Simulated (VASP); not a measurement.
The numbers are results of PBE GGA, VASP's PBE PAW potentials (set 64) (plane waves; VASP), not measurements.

VASP ran on this input.

**KPOINTS**
```
Automatic
0
Gamma
  1 1 1
```

**INCAR**
```
SYSTEM = Zn36FO35
PREC = Normal
ENCUT = 400
EDIFF = 1E-5
NELM = 100
ALGO = Fast
LREAL = Auto
LASPH = .TRUE.
ISMEAR = 0
SIGMA = 0.05
GGA = PE
LMAXMIX = 4
LWAVE = .TRUE.
LCHARG = .FALSE.
NELMIN = 4
ISYM = 0
ISPIN = 2
NUPDOWN = 1
LORBIT = 10
IBRION = 2
ISIF = 2
NSW = 60
EDIFFG = -0.03
```

File POSCAR:
```
Zn36FO35
1.0
  9.8517776685   0.0000000000   0.0000000000
 -4.9258888341   8.5318886664   0.0000000000
  0.0000000000   0.0000000000  10.5949139258
Zn O F
36 35 1
Direct
  0.2222220000   0.1111110000   0.2502950000
  0.1111110000   0.2222220000   0.0002950000
  0.2222220000   0.1111110000   0.7502950000
  0.1111110000   0.2222220000   0.5002950000
  0.2222220000   0.4444440000   0.2502950000
  0.1111110000   0.5555560000   0.0002950000
  0.2222220000   0.4444440000   0.7502950000
  0.1111110000   0.5555560000   0.5002950000
  0.2222220000   0.7777780000   0.2502950000
  0.1111110000   0.8888890000   0.0002950000
  0.2222220000   0.7777780000   0.7502950000
  0.1111110000   0.8888890000   0.5002950000
  0.5555560000   0.1111110000   0.2502950000
  0.4444440000   0.2222220000   0.0002950000
  0.5555560000   0.1111110000   0.7502950000
  0.4385100000   0.2177550000   0.4972590000
  0.5549440000   0.4401650000   0.2500200000
  0.4444440000   0.5555560000   0.0002950000
  0.5555560000   0.4444440000   0.7502950000
  0.4455320000   0.5543300000   0.4965370000
  0.5555560000   0.7777780000   0.2502950000
  0.4444440000   0.8888890000   0.0002950000
  0.5555560000   0.7777780000   0.7502950000
  0.4444440000   0.8888890000   0.5002950000
  0.8888890000   0.1111110000   0.2502950000
  0.7777780000   0.2222220000   0.0002950000
  0.8888890000   0.1111110000   0.7502950000
  0.7777780000   0.2222220000   0.5002950000
  0.8888890000   0.4444440000   0.2502950000
  0.7777780000   0.5555560000   0.0002950000
  0.8888890000   0.4444440000   0.7502950000
  0.7779560000   0.5576910000   0.5034120000
  0.8888890000   0.7777780000   0.2502950000
  0.7777780000   0.8888890000   0.0002950000
  0.8888890000   0.7777780000   0.7502950000
  0.7777780000   0.8888890000   0.5002950000
  0.2222220000   0.1111110000   0.4398600000
  0.1111110000   0.2222220000   0.1898600000
  0.2222220000   0.1111110000   0.9398600000
  0.1111110000   0.2222220000   0.6898600000
  0.2222220000   0.4444440000   0.4398600000
  0.1111110000   0.5555560000   0.1898600000
  0.2222220000   0.4444440000   0.9398600000
  0.1111110000   0.5555560000   0.6898600000
  0.2222220000   0.7777780000   0.4398600000
  0.1111110000   0.8888890000   0.1898600000
  0.2222220000   0.7777780000   0.9398600000
  0.1111110000   0.8888890000   0.6898600000
  0.5555560000   0.1111110000   0.4398600000
  0.4444440000   0.2222220000   0.1898600000
  0.5555560000   0.1111110000   0.9398600000
  0.4444440000   0.2222220000   0.6898600000
  0.4444440000   0.5555560000   0.1898600000
  0.5555560000   0.4444440000   0.9398600000
  0.4444440000   0.5555560000   0.6898600000
  0.5555560000   0.7777780000   0.4398600000
  0.4444440000   0.8888890000   0.1898600000
  0.5555560000   0.7777780000   0.9398600000
  0.4444440000   0.8888890000   0.6898600000
  0.8888890000   0.1111110000   0.4398600000
  0.7777780000   0.2222220000   0.1898600000
  0.8888890000   0.1111110000   0.9398600000
  0.7777780000   0.2222220000   0.6898600000
  0.8888890000   0.4444440000   0.4398600000
  0.7777780000   0.5555560000   0.1898600000
  0.8888890000   0.4444440000   0.9398600000
  0.7777780000   0.5555560000   0.6898600000
  0.8888890000   0.7777780000   0.4398600000
  0.7777780000   0.8888890000   0.1898600000
  0.8888890000   0.7777780000   0.9398600000
  0.7777780000   0.8888890000   0.6898600000
  0.5576050000   0.4475210000   0.4403470000
```

POTCAR, in this order: Zn O F (PBE.64 set). Program: vasp_gam. The INCAR's line for the spin-polarised start is left out here.

What VASP printed:

OSZICAR:
```
...
RMM:   3    -0.317812632106E+03   -0.28319E-02   -0.43400E-01  1562   0.149E+00    0.151E+00
RMM:   4    -0.317798620772E+03    0.14011E-01   -0.71713E-02  1611   0.605E-01    0.104E+00
RMM:   5    -0.317792776712E+03    0.58441E-02   -0.30322E-02  1565   0.355E-01    0.223E-01
RMM:   6    -0.317792770018E+03    0.66937E-05   -0.56904E-03  1567   0.128E-01    0.160E-01
RMM:   7    -0.317792707507E+03    0.62512E-04   -0.11351E-03  1584   0.670E-02    0.657E-02
RMM:   8    -0.317792710041E+03   -0.25341E-05   -0.37562E-04  1571   0.307E-02    0.345E-02
RMM:   9    -0.317792719168E+03   -0.91269E-05   -0.98503E-05  1267   0.152E-02
   2 F= -.31779272E+03 E0= -.31779272E+03  d E =-.722724E+00  mag=     1.0000
       N       E                     dE             d eps       ncg     rms          rms(c)
DAV:   1    -0.317809623056E+03   -0.16913E-01   -0.23361E+01  1761   0.825E+00    0.745E-01
RMM:   2    -0.317828269920E+03   -0.18647E-01   -0.25783E-01  1564   0.109E+00    0.758E-01
RMM:   3    -0.317828296684E+03   -0.26764E-04   -0.27287E-02  1566   0.360E-01    0.431E-01
RMM:   4    -0.317827078853E+03    0.12178E-02   -0.48164E-03  1610   0.155E-01    0.304E-01
RMM:   5    -0.317826616651E+03    0.46220E-03   -0.22526E-03  1563   0.914E-02    0.649E-02
RMM:   6    -0.317826624540E+03   -0.78894E-05   -0.42611E-04  1527   0.348E-02    0.500E-02
RMM:   7    -0.317826617541E+03    0.69992E-05   -0.10914E-04  1363   0.230E-02    0.142E-02
RMM:   8    -0.317826620569E+03   -0.30284E-05   -0.33352E-05  1062   0.812E-03
   3 F= -.31782662E+03 E0= -.31782662E+03  d E =-.756626E+00  mag=     1.0000
       N       E                     dE             d eps       ncg     rms          rms(c)
DAV:   1    -0.317842017289E+03   -0.15400E-01   -0.39089E+01  1560   0.115E+01    0.121E+00
RMM:   2    -0.317915240961E+03   -0.73224E-01   -0.83022E-01  1562   0.186E+00    0.786E-01
RMM:   3    -0.317919423675E+03   -0.41827E-02   -0.10155E-01  1562   0.681E-01    0.431E-01
RMM:   4    -0.317918759243E+03    0.66443E-03   -0.13190E-02  1589   0.275E-01    0.241E-01
RMM:   5    -0.317918287186E+03    0.47206E-03   -0.32025E-03  1561   0.139E-01    0.121E-01
RMM:   6    -0.317918331096E+03   -0.43910E-04   -0.10785E-03  1557   0.570E-02    0.444E-02
RMM:   7    -0.317918304395E+03    0.26700E-04   -0.13625E-04  1420   0.242E-02    0.271E-02
RMM:   8    -0.317918310683E+03   -0.62880E-05   -0.68052E-05  1287   0.135E-02
   4 F= -.31791831E+03 E0= -.31791831E+03  d E =-.916901E-01  mag=     1.0000
       N       E                     dE             d eps       ncg     rms          rms(c)
DAV:   1    -0.317907683992E+03    0.10620E-01   -0.13805E+01  1686   0.676E+00    0.698E-01
RMM:   2    -0.317933054294E+03   -0.25370E-01   -0.28679E-01  1562   0.108E+00    0.464E-01
RMM:   3    -0.317934377970E+03   -0.13237E-02   -0.34274E-02  1562   0.392E-01    0.250E-01
RMM:   4    -0.317934129976E+03    0.24799E-03   -0.43871E-03  1586   0.156E-01    0.142E-01
RMM:   5    -0.317933971498E+03    0.15848E-03   -0.10706E-03  1555   0.798E-02    0.721E-02
RMM:   6    -0.317933988462E+03   -0.16964E-04   -0.36519E-04  1525   0.330E-02    0.268E-02
RMM:   7    -0.317933979607E+03    0.88542E-05   -0.46446E-05  1181   0.138E-02
   5 F= -.31793398E+03 E0= -.31793398E+03  d E =-.107359E+00  mag=     1.0000
       N       E                     dE             d eps       ncg     rms          rms(c)
DAV:   1    -0.317939116583E+03   -0.51281E-02   -0.86704E+00  1644   0.538E+00    0.439E-01
RMM:   2    -0.317948997887E+03   -0.98813E-02   -0.11418E-01  1567   0.711E-01    0.297E-01
RMM:   3    -0.317949469867E+03   -0.47198E-03   -0.13847E-02  1572   0.253E-01    0.164E-01
RMM:   4    -0.317949305142E+03    0.16473E-03   -0.18645E-03  1575   0.104E-01    0.101E-01
RMM:   5    -0.317949206897E+03    0.98245E-04   -0.53764E-04  1562   0.524E-02    0.328E-02
RMM:   6    -0.317949212818E+03   -0.59216E-05   -0.16102E-04  1490   0.224E-02    0.176E-02
RMM:   7    -0.317949211415E+03    0.14036E-05   -0.33266E-05  1051   0.115E-02
   6 F= -.31794921E+03 E0= -.31794921E+03  d E =-.152318E-01  mag=     1.0000
       N       E                     dE             d eps       ncg     rms          rms(c)
DAV:   1    -0.317949074014E+03    0.13880E-03   -0.15683E+00  1734   0.229E+00    0.185E-01
RMM:   2    -0.317950872036E+03   -0.17980E-02   -0.20733E-02  1569   0.302E-01    0.126E-01
RMM:   3    -0.317950953356E+03   -0.81320E-04   -0.24631E-03  1576   0.107E-01    0.701E-02
RMM:   4    -0.317950921915E+03    0.31441E-04   -0.33492E-04  1552   0.438E-02    0.433E-02
RMM:   5    -0.317950904607E+03    0.17308E-04   -0.99080E-05  1416   0.224E-02    0.142E-02
RMM:   6    -0.317950905977E+03   -0.13702E-05   -0.30116E-05  1059   0.956E-03
   7 F= -.31795091E+03 E0= -.31795091E+03  d E =-.169264E-01  mag=     1.0000
       N       E                     dE             d eps       ncg     rms          rms(c)
DAV:   1    -0.317950455838E+03    0.44877E-03   -0.20748E+00  1635   0.274E+00    0.247E-01
RMM:   2    -0.317954058860E+03   -0.36030E-02   -0.40352E-02  1570   0.415E-01    0.172E-01
RMM:   3    -0.317954221108E+03   -0.16225E-03   -0.48841E-03  1578   0.152E-01    0.897E-02
RMM:   4    -0.317954173639E+03    0.47469E-04   -0.55319E-04  1568   0.564E-02    0.621E-02
RMM:   5    -0.317954140543E+03    0.33097E-04   -0.16613E-04  1526   0.293E-02    0.246E-02
RMM:   6    -0.317954142992E+03   -0.24496E-05   -0.57363E-05  1302   0.134E-02
   8 F= -.31795414E+03 E0= -.31795414E+03  d E =-.323701E-02  mag=     1.0000
       N       E                     dE             d eps       ncg     rms          rms(c)
DAV:   1    -0.317953337859E+03    0.80268E-03   -0.57090E-01  1662   0.144E+00    0.132E-01
RMM:   2    -0.317954357296E+03   -0.10194E-02   -0.11400E-02  1567   0.221E-01    0.920E-02
RMM:   3    -0.317954403387E+03   -0.46091E-04   -0.13788E-03  1573   0.809E-02    0.488E-02
RMM:   4    -0.317954390053E+03    0.13333E-04   -0.16075E-04  1514   0.306E-02    0.332E-02
RMM:   5    -0.317954381028E+03    0.90257E-05   -0.47928E-05  1279   0.159E-02
   9 F= -.31795438E+03 E0= -.31795438E+03  d E =-.347505E-02  mag=     1.0000
       N       E                     dE             d eps       ncg     rms          rms(c)
DAV:   1    -0.317952973341E+03    0.14167E-02   -0.13479E+00  1644   0.222E+00    0.190E-01
RMM:   2    -0.317955491643E+03   -0.25183E-02   -0.26822E-02  1575   0.330E-01    0.124E-01
RMM:   3    -0.317955631179E+03   -0.13954E-03   -0.32162E-03  1588   0.122E-01    0.648E-02
RMM:   4    -0.317955618980E+03    0.12200E-04   -0.33595E-04  1567   0.433E-02    0.451E-02
RMM:   5    -0.317955605756E+03    0.13224E-04   -0.84529E-05  1421   0.217E-02    0.202E-02
RMM:   6    -0.317955607870E+03   -0.21143E-05   -0.26142E-05  1014   0.945E-03
  10 F= -.31795561E+03 E0= -.31795561E+03  d E =-.122684E-02  mag=     1.0000
       N       E                     dE             d eps       ncg     rms          rms(c)
DAV:   1    -0.317955122419E+03    0.48334E-03   -0.26939E-01  1680   0.992E-01    0.866E-02
RMM:   2    -0.317955638747E+03   -0.51633E-03   -0.54986E-03  1575   0.149E-01    0.581E-02
RMM:   3    -0.317955667021E+03   -0.28274E-04   -0.65762E-04  1580   0.552E-02    0.307E-02
RMM:   4    -0.317955664099E+03    0.29221E-05   -0.69011E-05  1381   0.195E-02
  11 F= -.31795566E+03 E0= -.31795566E+03  d E =-.128307E-02  mag=     1.0000
       N       E                     dE             d eps       ncg     rms          rms(c)
DAV:   1    -0.317955388417E+03    0.27860E-03   -0.50995E-01  1626   0.136E+00    0.118E-01
RMM:   2    -0.317956270490E+03   -0.88207E-03   -0.97905E-03  1570   0.204E-01    0.826E-02
RMM:   3    -0.317956317734E+03   -0.47244E-04   -0.12130E-03  1578   0.744E-02    0.430E-02
RMM:   4    -0.317956307973E+03    0.97603E-05   -0.12872E-04  1457   0.260E-02    0.321E-02
RMM:   5    -0.317956300176E+03    0.77974E-05   -0.43052E-05  1193   0.147E-02
  12 F= -.31795630E+03 E0= -.31795630E+03  d E =-.636077E-03  mag=     1.0000
```

**OUTCAR**
```
------------------------ aborting loop because EDIFF is reached ----------------------------------------
  FORCE on cell =-STRESS in cart. coord.  units (eV):
  Direction    XX          YY          ZZ          XY          YZ          ZX
  --------------------------------------------------------------------------------------
  Total      -13.7187565    -13.9605051    -18.4592889     -0.2004077      0.0041307      0.0184070
  in kB      -24.6813048    -25.1162329    -33.2099585     -0.3605518      0.0074316      0.0331159
  external PRESSURE =     -27.6691654 kB  Pullay stress =       0.0000000 kB
  volume of cell :      890.55
      direct lattice vectors                 reciprocal lattice vectors
     9.851777669  0.000000000  0.000000000     0.101504524  0.058603671  0.000000000
    -4.925888834  8.531888666  0.000000000     0.000000000  0.117207343  0.000000000
     0.000000000  0.000000000 10.594913926     0.000000000  0.000000000  0.094384910
  FREE ENERGIE OF THE ION-ELECTRON SYSTEM (eV)
  ---------------------------------------------------
  free  energy   TOTEN  =      -317.9563001760 eV

  energy  without entropy=     -317.9563001760  energy(sigma->0) =     -317.95630018

 total charge

# of ion       s       p       d       tot
------------------------------------------
    1        0.447   0.458   9.893  10.798
    2        0.447   0.458   9.893  10.798
    3        0.448   0.455   9.891  10.794
    4        0.447   0.456   9.893  10.795
    5        0.447   0.458   9.893  10.799
    6        0.448   0.457   9.892  10.797
    7        0.448   0.455   9.891  10.794
    8        0.450   0.456   9.890  10.795
    9        0.447   0.457   9.893  10.798
   10        0.448   0.457   9.892  10.797
   11        0.447   0.455   9.891  10.793
   12        0.450   0.456   9.890  10.795
   13        0.447   0.458   9.893  10.798
   14        0.448   0.456   9.891  10.795
   15        0.448   0.455   9.891  10.794
   16        0.462   0.441   9.886  10.789
   17        0.459   0.444   9.889  10.792
   18        0.448   0.456   9.891  10.795
   19        0.445   0.451   9.891  10.787
   20        0.462   0.441   9.887  10.789
   21        0.447   0.458   9.893  10.799
   22        0.448   0.457   9.892  10.797
   23        0.448   0.455   9.891  10.794
   24        0.450   0.456   9.890  10.795
   25        0.447   0.457   9.893  10.797
   26        0.447   0.457   9.893  10.797
   27        0.448   0.457   9.892  10.796
   28        0.447   0.456   9.893  10.795
   29        0.447   0.458   9.893  10.798
   30        0.448   0.456   9.891  10.795
   31        0.448   0.455   9.891  10.794
   32        0.462   0.441   9.886  10.789
   33        0.447   0.458   9.893  10.798
   34        0.447   0.458   9.893  10.798
   35        0.448   0.455   9.891  10.794
   36        0.447   0.456   9.893  10.795
   37        1.576   3.460   0.000   5.036
   38        1.575   3.462   0.000   5.037
   39        1.575   3.461   0.000   5.036
   40        1.575   3.459   0.000   5.034
   41        1.576   3.460   0.000   5.036
   42        1.575   3.461   0.000   5.036
   43        1.575   3.461   0.000   5.036
   44        1.576   3.456   0.000   5.032
   45        1.576   3.455   0.000   5.031
   46        1.575   3.461   0.000   5.036
   47        1.575   3.460   0.000   5.035
   48        1.576   3.456   0.000   5.032
   49        1.576   3.460   0.000   5.036
   50        1.575   3.461   0.000   5.036
   51        1.575   3.461   0.000   5.036
   52        1.576   3.457   0.000   5.033
   53        1.575   3.461   0.000   5.036
   54        1.576   3.453   0.000   5.029
   55        1.576   3.457   0.000   5.033
   56        1.576   3.460   0.000   5.036
   57        1.575   3.461   0.000   5.036
   58        1.575   3.461   0.000   5.036
   59        1.576   3.456   0.000   5.032
   60        1.575   3.461   0.000   5.036
   61        1.575   3.462   0.000   5.037
   62        1.575   3.461   0.000   5.036
   63        1.575   3.459   0.000   5.034
   64        1.576   3.460   0.000   5.036
   65        1.575   3.461   0.000   5.036
   66        1.575   3.461   0.000   5.036
   67        1.576   3.457   0.000   5.033
   68        1.576   3.460   0.000   5.036
   69        1.575   3.462   0.000   5.036
   70        1.575   3.461   0.000   5.036
   71        1.575   3.459   0.000   5.034
   72        1.776   4.343   0.000   6.120
--------------------------------------------------
tot         73.085 141.790 356.090 570.965

 magnetization (x)

# of ion       s       p       d       tot
------------------------------------------
    1        0.009   0.000  -0.001   0.009
    2        0.009   0.000  -0.001   0.008
    3        0.009   0.000  -0.001   0.009
    4        0.009   0.000  -0.001   0.009
    5        0.009   0.000  -0.001   0.009
    6        0.009   0.000  -0.001   0.008
    7        0.009   0.000  -0.001   0.009
    8        0.009   0.000  -0.001   0.009
    9        0.009   0.000  -0.001   0.008
...
```
(Selected blocks of OUTCAR.)

**CONTCAR**
```
Zn36FO35
   1.00000000000000
     9.8517776685000005    0.0000000000000000    0.0000000000000000
    -4.9258888341000002    8.5318886664000004    0.0000000000000000
     0.0000000000000000    0.0000000000000000   10.5949139258000002
  Zn              O               F
    36    35     1
Direct
     0.2201859449129111    0.1101038969337494    0.2486697171420692
     0.1104123152440899    0.2219133174752802    0.0001409758021570
     0.2204457689342599    0.1103431296585032    0.7518547407720001
     0.1092662998515820    0.2213751487320213    0.5015757532993488
     0.2204726128018966    0.4433615508766087    0.2488110752936958
     0.1114715635540719    0.5561833497901464    0.0005625226543307
     0.2206485681903398    0.4435523104771797    0.7518850781312452
     0.1111984841797089    0.5555432255735807    0.5004951948997802
     0.2222563407366558    0.7777364264877051    0.2500636455952391
     0.1114373892619861    0.8885149932787156    0.0004911862792421
     0.2221986771778994    0.7777506738062862    0.7507746781540177
     0.1110672782090886    0.8889268721414948    0.5004588600044576
     0.5564217422129794    0.1100427981542808    0.2488294208860186
     0.4433404543155732    0.2199300707018723    0.9990882667402161
     0.5564556894977452    0.1103379128536264    0.7517912099081528
     0.4328723826032308    0.1995707502638789    0.5062513916054540
     0.5555836268360032    0.4440922531341501    0.2302762019152576
     0.4433893067448201    0.5565728205144490    0.9992390489924368
     0.5554140004175335    0.4443188029185097    0.7522104926635005
     0.4332610710701588    0.5667130090878895    0.5062263869376170
     0.5564839410988109    0.7792842996584033    0.2488170238651770
     0.4438365042242851    0.8885375380579876    0.0003390789792891
     0.5564597702472956    0.7793333690523574    0.7519078880534478
     0.4444516591187530    0.8888465075543144    0.5004798265800700
     0.8888405866477000    0.1110959616777457    0.2498066702194703
     0.7780235720570786    0.2218616041005835    0.0004468812635538
     0.8888027770841136    0.1110995675784006    0.7510446452298445
     0.7783510016707578    0.2214436492862207    0.5016096524113737
     0.8896974825515938    0.4435018581312559    0.2491031790379100
     0.7798605105020953    0.5565111395552843    0.9989968843719051
     0.8897734908018985    0.4433642190831623    0.7521424662715397
     0.8005066683936649    0.5669647558345262    0.5070900132329035
     0.8894259186421100    0.7791530049263826    0.2489726832498863
     0.7780320284717475    0.8895576996836310    0.0003983361302746
     0.8896779562179420    0.7797090019604925    0.7521869884972893
     0.7785815123972395    0.8906379545971405    0.5015805947103649
     0.2212447329425971    0.1115632604737594    0.4384177463143270
     0.1108124474850280    0.2220540852729131    0.1892031361396995
     0.2218744499549923    0.1108676364605233    0.9400245701004930
     0.1111940458179712    0.2223174929645244    0.6899200060958671
     0.2215234216991467    0.4431323291648302    0.4384970490916805
     0.1112996403919679    0.5558640702342025    0.1896856168590239
     0.2220187454883275    0.4443707913686458    0.9400669736647550
     0.1111230203532393    0.5555096766404847    0.6890874879038600
     0.2222083422586631    0.7777822429708350    0.4396632056372329
     0.1110797231687827    0.8884335582464644    0.1896258165727048
     0.2222256640075312    0.7777269481800564    0.9392359340404780
     0.1110286283320131    0.8888756416115955    0.6890792327169266
     0.5565894544296334    0.1115610574416718    0.4385311727004187
     0.4437253697808078    0.2208612292135350    0.1904869002412685
     0.5556805530815231    0.1108633788246279    0.9399589725197275
     0.4445571438643650    0.2226214180785299    0.6901860602925063
     0.4439741261456264    0.5557961799736518    0.1906386360687335
     0.5554448747885931    0.4442740479984466    0.9416758834619847
     0.4446882017559369    0.5552807035188131    0.6901513214870931
     0.5567955870599928    0.7784244451013076    0.4385102715333988
     0.4440308197811720    0.8884474394556305    0.1894992044118991
     0.5556377698381063    0.7779287115294126    0.9400826149725235
     0.4444510397145006    0.8888302304305373    0.6890802568368535
     0.8887010289729855    0.1111820532757789    0.4390536957881319
     0.7778051430080679    0.2221756397311956    0.1894710706429389
     0.8888049943518668    0.1110732097313203    0.9395094384039940
     0.7776628509565942    0.2223174952544901    0.6899383968566798
     0.8883372485860140    0.4433415374532734    0.4387956012219003
     0.7787198359328311    0.5558620265502864    0.1904288593929747
     0.8891461667599633    0.4442579420963831    0.9402345925622391
     0.7773963613765443    0.5553711977888909    0.6908710178519373
     0.8882136745576827    0.7783505349103176    0.4386999844109854
     0.7778936720561737    0.8890014481132148    0.1894336389000518
     0.8890528682816368    0.7780972505486189    0.9402825106675047
     0.7776542601174165    0.8887534600053947    0.6899200093131086
     0.5555681960220936    0.4442841857880167    0.4395494545437114
```

At this cut-off the stress carries a Pulay error, which pulls relaxed volumes low. The supercell is sampled at Γ alone, which is coarse: total energies, pressure and levels can be off, energies of defects by several tenths of an eV. The run has a spin-polarised start.

The cell is a supercell of wurtzite ZnO with one O atom replaced by F, in the neutral charge state.
